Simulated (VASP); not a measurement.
Data:

```yaml
crystal:
  lattice:
    - [4.32860, 0.00000, 0.00000]
    - [-2.16430, 3.74868, 0.00000]
    - [0.00000, 0.00000, 5.96691]
  atoms:
    - { symbol: Te, position: [0.28096, 0.00000, 0.16667] }
    - { symbol: Te, position: [0.00000, 0.28096, 0.83333] }
    - { symbol: Te, position: [0.71904, 0.71904, 0.50000] }
```

All values below come from PBEsol GGA, VASP's PBE PAW potentials (set 64) (plane waves; VASP). Settings: 400 eV cut-off, 13×13×9 Γ-centred mesh, Gaussian smearing of 0.010 eV, potentials Te.

Q: Which forces act on the atoms, in eV/Å?

A: 
```
atom      Fx      Fy     Fz
----  ------  ------  -----
Te1    0.052   0.000  0.000
Te2   -0.026   0.045  0.000
Te3   -0.026  -0.045  0.000
```

Q: Give the stress tensor in GPa (positive for a compressed cell).

A: 
```
-0.06   0.00   0.00
 0.00  -0.06   0.00
 0.00   0.00  -0.09
```
The pressure is its mean diagonal, -0.07 GPa.

The structure comes from a measured Te entry (P3_221) of the Crystallography Open Database, whose conditions weren't checked. It was relaxed first.
